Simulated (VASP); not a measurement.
Computed with PBEsol GGA, VASP's PBE PAW potentials (set 64) (plane waves; VASP). For the first row: Settings: 400 eV cut-off, 14×14×9 Γ-centred mesh, tetrahedra with Blöchl corrections, potentials Mg Sn_d.

```csv
system,energy (eV/atom)
MgSn (space group P-6m2),-3.0859
Mg (hcp),-1.7234
Sn (beta),-4.2599
```

The references are the elements' solids at the same level; no temperature or zero-point terms are added.

**Question.** What is the formation energy per atom of MgSn?

**Answer.** The references average (1×(-1.7234) + 1×(-4.2599))/2 = -2.9916 eV, so the formation energy is -3.0859 − (-2.9916) = -0.094 eV/atom.
